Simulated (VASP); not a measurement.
VASP runs on SnSe₂ (space group P-3m1) share one base input (PBE GGA, plane waves, VASP's PBE PAW potentials (set 64)) and change the settings named in each case.

**POSCAR**
```
SnSe2
1
    3.8257640000     0.0000000000     0.0000000000
   -1.9128820000     3.3132090000     0.0000000000
    0.0000000000     0.0000000000     6.4586390000
Sn Se
1 2
Direct
  0.0000000000   0.0000000000   0.0000000000
  0.6666670000   0.3333330000   0.7571000000
  0.3333330000   0.6666670000   0.2429000000
```

**INCAR**
```
SYSTEM  =  SnSe2
PREC  =  Accurate; ENCUT  =  300; LREAL  =  .False.
LASPH  =  .True.
EDIFF  =  1E-6; NELM  =  100; ALGO  =  Normal
LMAXMIX  =  4
ISMEAR  =  0; SIGMA  =  0.01
GGA  =  PE
ISIF  =  2
LWAVE  =  .False.; LCHARG  =  .False.
```

File KPOINTS:
```
Automatic mesh
0
Gamma
7 7 4
0 0 0
```

POTCAR, in this order: Sn_d Se (PBE.64 set). Program: vasp_std.

```csv
change,E(σ→0) (eV/atom),pressure (GPa),largest force (eV/Å)
base run,-3.9437,2.65,0.373
GGA = PS,-4.3212,?,?
"GGA_COMPAT = .FALSE., LNONCOLLINEAR = .TRUE., LSORBIT = .TRUE., MAGMOM = 0.0 0.0 0.0 0.0 0.0 0.0 0.0 0.0 0.0, program vasp_ncl",-3.9736,?,?
KPOINTS 3×3×2 Γ-centred mesh,-3.8082,3.89,0.260
```

Question: Some entries are withheld; supply them.

Answer: 
- GGA = PS, pressure (GPa): -0.05
- GGA = PS, largest force (eV/Å): 0.173
- GGA_COMPAT = .FALSE., LNONCOLLINEAR = .TRUE., LSORBIT = .TRUE., MAGMOM = 0.0 0.0 0.0 0.0 0.0 0.0 0.0 0.0 0.0, program vasp_ncl, pressure (GPa): 2.69
- GGA_COMPAT = .FALSE., LNONCOLLINEAR = .TRUE., LSORBIT = .TRUE., MAGMOM = 0.0 0.0 0.0 0.0 0.0 0.0 0.0 0.0 0.0, program vasp_ncl, largest force (eV/Å): 0.379

Energies of different potentials or functionals have different zeros.  Unless said otherwise, spin-orbit coupling is left out, though it shifts the bands of the heavy elements here. At 300 eV the pressure can carry a Pulay error.

Left out are runs that ran out of time, are held back, or changed the cell or the kind of run, fixed moments of cells without a moment, rows past the twelfth, gaps on odd meshes, pressures of charged cells and columns that move by less than the noise.

The structure comes from a computed database's SnSe2 entry; how it stands against other phases isn't given here. The cell was not relaxed at this level, forces remain on its atoms, its lattice was scaled by up to 2.5 %.
